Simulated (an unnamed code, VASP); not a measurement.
# Zn25Ge18O61 (glassy 58ZnO-42GeO2 (mol %)): VASP beside the unnamed code, part 2 of 2

Aim: how closely do two programs agree when they are given the same cell, functional and k mesh? The cell is taken from a series of runs on this material, whose earlier steps may have relaxed, scaled, displaced or heated it; both programs get it as it stands.

VASP 6.6.1 and the unnamed code.

So far. Step 2 (VASP: single point, LDA, pair 1): The run ends at a pressure of -2.53 GPa, with forces up to 0.16 eV/Å.

### Step 5. VASP: single point, LDA, pair 2

Level of this step: LDA; plane waves and PAW (Zn, Ge_d, O) (VASP).

A single point takes one fixed geometry, so differences don't come from the geometry; what else differs is listed under the comparison.

INCAR

```
SYSTEM = Zn25Ge18O61
PREC = Accurate
ENCUT = 600
EDIFF = 1E-06
NELM = 120
ISMEAR = 0
SIGMA = 0.01
LREAL = Auto
ALGO = Normal
GGA = PW92
NBANDS = 536
LORBIT = 11
LWAVE = .FALSE.
LCHARG = .FALSE.
ISIF = 2
LASPH = .TRUE.
GGA_COMPAT = .FALSE.
EFERMI = MIDGAP
NCORE = 2
```

POSCAR

```
Zn25Ge18O61
1.0
   11.2896400000      0.0000000000      0.0000000000
    0.0000000000     11.2896400000      0.0000000000
    0.0000000000      0.0000000000     11.2896400000
Zn Ge O
25 18 61
Direct
    0.2890900000      0.8100900000      0.1308200000
    0.8637300000      0.5611400000      0.0436000000
    0.2697600000      0.4152700000      0.6765600000
    0.2964300000      0.9448300000      0.8762700000
    0.9636800000      0.4895600000      0.7518900000
    0.3939100000      0.2539000000      0.5016200000
    0.7167100000      0.9462100000      0.7788700000
    0.8426900000      0.2462400000      0.5560600000
    0.6881300000      0.3579800000      0.6960800000
    0.9261300000      0.4506200000      0.2720400000
    0.0117700000      0.9432400000      0.1519400000
    0.0941400000      0.2573100000      0.7725100000
    0.1566000000      0.1284900000      0.5636600000
    0.1528400000      0.8447500000      0.6482400000
    0.9519300000      0.1453100000      0.3614100000
    0.6501900000      0.7062800000      0.8152700000
    0.1782300000      0.3500900000      0.1974200000
    0.4450100000      0.7133000000      0.3503700000
    0.3694600000      0.7190400000      0.6968400000
    0.9232900000      0.8457000000      0.8891400000
    0.8052100000      0.5197900000      0.5514600000
    0.4363900000      0.4478400000      0.3375100000
    0.6142600000      0.7935100000      0.5455800000
    0.1047800000      0.3354800000      0.4566600000
    0.1689200000      0.1708600000      0.0204800000
    0.7035000000      0.6042700000      0.3200800000
    0.2198900000      0.1081300000      0.2951700000
    0.5064300000      0.5120400000      0.6520400000
    0.9084700000      0.7644600000      0.6528700000
    0.5373700000      0.4128900000      0.9310000000
[... 68 atom lines left out ...]
    0.8820500000      0.8462100000      0.0543500000
    0.8540400000      0.3860100000      0.6608500000
    0.2877900000      0.1068900000      0.9120600000
    0.4291400000      0.3718700000      0.6135300000
    0.2135100000      0.2448600000      0.6688800000
    0.2313100000      0.5733600000      0.0064400000
```

KPOINTS

```
Automatic mesh
0
Gamma
1 1 1
0 0 0
```

Potentials, in the order of the species: Zn, Ge_d and O (LDA family, release 64).

Command:

```sh
mpirun -np 8 vasp_gam
```

Numbers of over 12 decimals in the logs are rounded to 6 here.

Output:

```text
[banner, memory and clock lines left out]
running    8 mpi-ranks, on    1 nodes
[...]
[... a notice as in an earlier step ...]

 LDA part: xc-table for (Slater(with rela. corr.)+PW92), standard interpolation
 POSCAR, INCAR and KPOINTS ok, starting setup
[...]
entering main loop
       N       E                     dE             d eps       ncg     rms          rms(c)
DAV:   1     0.270554890768E+05    0.27055E+05   -0.36677E+05  1216   0.430E+03
DAV:   2     0.655718299664E+04   -0.20498E+05   -0.19247E+05  1072   0.120E+03
DAV:   3     0.387196040299E+03   -0.61700E+04   -0.57673E+04  1120   0.415E+02
DAV:   4    -0.665043108807E+03   -0.10522E+04   -0.10293E+04  1160   0.187E+02
[...]
DAV:  20    -0.638191553817E+03    0.16484E-05   -0.43625E-05  1344   0.196E-02    0.144E-02
DAV:  21    -0.638191552299E+03    0.15178E-05   -0.15585E-05  1392   0.145E-02    0.783E-03
DAV:  22    -0.638191551745E+03    0.55361E-06   -0.74517E-06  1288   0.123E-02
   1 F= -.63819155E+03 E0= -.63819155E+03  d E =0.000000E+00
```

OUTCAR, selected parts (step 5):

```text
  Total      -38.9008612    -21.6614478    -16.9787497     -8.2088759     -8.3815141     -5.8185482
  in kB      -43.3141223    -24.1189159    -18.9049706     -9.1401640     -9.3323879     -6.4786562
  external PRESSURE =     -28.7793363 kB  Pullay stress =       0.0000000 kB

 POSITION                                       TOTAL-FORCE (eV/Angst)
 -----------------------------------------------------------------------------------
      3.26372      9.14562      1.47691        -0.025393      0.034931     -0.020905
      9.75120      6.33507      0.49223        -0.028931      0.001406      0.008009
      3.04549      4.68825      7.63812        -0.027122      0.024782      0.021988
      3.34659     10.66679      9.89277         0.021178      0.001373      0.010711
     10.87960      5.52696      8.48857         0.015601      0.014564     -0.007725
      4.44710      2.86644      5.66311        -0.023475      0.002302     -0.014986
      8.09140     10.68237      8.79316         0.017572     -0.000207      0.016771
      9.51367      2.77996      6.27772        -0.016316     -0.019736      0.012135
      7.76874      4.04147      7.85849        -0.018473      0.010933      0.028276
[...]
8.56951      7.54250      2.14548         0.017513      0.003920     -0.032511
      0.47247      0.59429      0.17522         0.046766     -0.042002      0.024472
      1.98336      5.25454      5.99333        -0.006894     -0.051732      0.004459
      0.24476      9.08590      8.59288         0.078707      0.016531      0.032549
[...]
-----------------------------------------------------------------------------------
    total drift:                                0.000162     -0.007856      0.018644

  FREE ENERGIE OF THE ION-ELECTRON SYSTEM (eV)
  ---------------------------------------------------
  free  energy   TOTEN  =      -638.1915517451 eV

  energy  without entropy=     -638.1915517451  energy(sigma->0) =     -638.19155175

[... 2 parts as in an earlier step ...]

[... 1 further part left out ...]
[key lines of the parts left out:]
E-fermi :   1.5843
```

The run ends at a pressure of -2.88 GPa, with forces up to 0.11 eV/Å.

### Step 6. The unnamed code: single point, LDA, pair 2

The same cell, functional (in two slightly different forms) and mesh now go to the unnamed code, which takes its cutoff from its data sets.

The cell is taken from a series of runs on this material, whose earlier steps may have relaxed, scaled, displaced or heated it; both programs get it as it stands.

input.yaml

```yaml
crystal:
  lattice:
    - [11.28964, 0.0, 0.0]
    - [0.0, 11.28964, 0.0]
    - [0.0, 0.0, 11.28964]
  atoms:
    - { symbol: Zn, position: [0.28909, 0.81009, 0.13082] }
    - { symbol: Zn, position: [0.86373, 0.56114, 0.0436] }
    - { symbol: Zn, position: [0.26976, 0.41527, 0.67656] }
    - { symbol: Zn, position: [0.29643, 0.94483, 0.87627] }
    - { symbol: Zn, position: [0.96368, 0.48956, 0.75189] }
    - { symbol: Zn, position: [0.39391, 0.2539, 0.50162] }
    - { symbol: Zn, position: [0.71671, 0.94621, 0.77887] }
    - { symbol: Zn, position: [0.84269, 0.24624, 0.55606] }
    - { symbol: Zn, position: [0.68813, 0.35798, 0.69608] }
    - { symbol: Zn, position: [0.92613, 0.45062, 0.27204] }
    - { symbol: Zn, position: [0.01177, 0.94324, 0.15194] }
    - { symbol: Zn, position: [0.09414, 0.25731, 0.77251] }
    - { symbol: Zn, position: [0.1566, 0.12849, 0.56366] }
    - { symbol: Zn, position: [0.15284, 0.84475, 0.64824] }
    - { symbol: Zn, position: [0.95193, 0.14531, 0.36141] }
    - { symbol: Zn, position: [0.65019, 0.70628, 0.81527] }
    - { symbol: Zn, position: [0.17823, 0.35009, 0.19742] }
    - { symbol: Zn, position: [0.44501, 0.7133, 0.35037] }
    - { symbol: Zn, position: [0.36946, 0.71904, 0.69684] }
    - { symbol: Zn, position: [0.92329, 0.8457, 0.88914] }
    - { symbol: Zn, position: [0.80521, 0.51979, 0.55146] }
    - { symbol: Zn, position: [0.43639, 0.44784, 0.33751] }
    - { symbol: Zn, position: [0.61426, 0.79351, 0.54558] }
    - { symbol: Zn, position: [0.10478, 0.33548, 0.45666] }
    - { symbol: Zn, position: [0.16892, 0.17086, 0.02048] }
    - { symbol: Ge, position: [0.7035, 0.60427, 0.32008] }
    - { symbol: Ge, position: [0.21989, 0.10813, 0.29517] }
    - { symbol: Ge, position: [0.50643, 0.51204, 0.65204] }
    - { symbol: Ge, position: [0.90847, 0.76446, 0.65287] }
    - { symbol: Ge, position: [0.53737, 0.41289, 0.931] }
[... 68 atom lines left out ...]
    - { symbol: O, position: [0.88205, 0.84621, 0.05435] }
    - { symbol: O, position: [0.85404, 0.38601, 0.66085] }
    - { symbol: O, position: [0.28779, 0.10689, 0.91206] }
    - { symbol: O, position: [0.42914, 0.37187, 0.61353] }
    - { symbol: O, position: [0.21351, 0.24486, 0.66888] }
    - { symbol: O, position: [0.23131, 0.57336, 0.00644] }
kpoints:
  mp_grid: { grid: [1, 1, 1] }
hamiltonian:
  xc: lda
scf:
  occupations: { method: fixed }
output:
  forces: true
  stress: true
  populations: true
  dos:
    method: { smearing: { sigma: 0.1 } }
    de: 0.1
    projected: { site_lists: { Ge: [Ge], O: [O], Zn: [Zn] } }
  eigenvalues: true
```

Command:

```sh
dft run input.yaml --threads 4 --pin off --max-ram 8192MiB --backend cpu --events-out ev --progress --plain --runs-dir out
```

Output:

```text
[...]
Crystal: 104 atoms, lattice volume = 1438.932 Å³
Basis set: ecut = 420 eV, 28113 PW (Γ)
Bands: 563, of which v1, the nominal top of the filled ones, is band 459 counted from 1 (458 counted from 0)
Symmetry: 1 space group operations
[...]
k-points: 1
[...]
--- Löwdin populations: 104 sites ---
  site symbol       q [e]
     0     Zn     10.5290
     1     Zn     10.5111
     2     Zn     10.5274
     3     Zn     10.5497
     4     Zn     10.5413
     5     Zn     10.5278
     6     Zn     10.5142
     7     Zn     10.5497
[...]
100      O      6.9635
   101      O      6.9960
   102      O      7.1900
   103      O      6.7245
  spilling = 0.007188 (of n_electrons = 918.000000)
[key lines of the parts left out:]
SCF converged after 11 iterations
Free energy (F): -190905.035999 eV
Fermi energy:    5.061467 eV
P = ⅓ Tr σ = -3.6301 GPa (-36.301 kbar)
```

It took 23 s on 4 threads of Intel Xeon Platinum 8375C at 2.90GHz (Ice Lake), shared host; peak memory 2.3 GiB.

### Step 7. Differences

The two programs side by side:

```tsv
quantity	unnamed code	VASP	difference
pressure (GPa)	-3.63	-2.88	-0.75
gap on the k mesh (eV)	1.034	1.019	+0.015
```

Forces on 7 of the 104 atoms, those with the largest forces and the largest differences (eV/Å; atoms numbered as in POSCAR):

```tsv
atom	unnamed code x, y, z	VASP x, y, z
O56	-0.029, 0.094, 0.017	-0.009, -0.017, -0.041
O64	0.034, -0.017, -0.007	-0.059, 0.085, -0.026
O70	-0.059, 0.065, -0.027	0.009, -0.013, -0.010
O76	0.074, 0.032, -0.043	0.001, 0.002, -0.002
O88	-0.067, -0.038, -0.055	-0.001, 0.013, 0.000
O93	0.028, 0.079, -0.049	0.006, 0.008, 0.006
O103	-0.050, -0.016, 0.018	0.092, -0.013, -0.035
```

The forces differ by 40 meV/Å r.m.s., which is 147.5 % of the r.m.s. force of 0.027 eV/Å (both taken over all components). A gap on the mesh is an upper bound, since the band edges may lie between its points.

### Step 8. What came out

```yaml
r_m_s_force_difference_single_point_lda_pair_1: 40 meV/Å
difference_in_pressure_single_point_lda_pair_1: -0.76 GPa
r_m_s_force_difference_single_point_lda_pair_2: 40 meV/Å
difference_in_pressure_single_point_lda_pair_2: -0.75 GPa
```

In words: The r.m.s. force difference is 40 meV/Å (single point, LDA, pair 1), beyond the 12 meV/Å picked in this series as the mark of a large difference. What causes the difference of the single point, LDA, pair 1 pair stays open here. What causes the difference of the single point, LDA, pair 2 pair stays open here. Such differences can come from data sets, numerical settings and the points named under the comparisons, not from the functional's error against experiment.

[Lines on the potential files, build, host, timing and source positions are cut from VASP's logs without a mark.]

[Logs are printed without paths, hosts, clocks, repeated set-up lines and the standing remarks that a program may print on its own settings, such as how far it seeks lower states.]

[Hosts, paths, dates, database ids (printed as entryN), source tags and the programs' standing remarks are cut or masked in the printed files.]

[VASP runs that did not converge can be left out without a line of their own.]
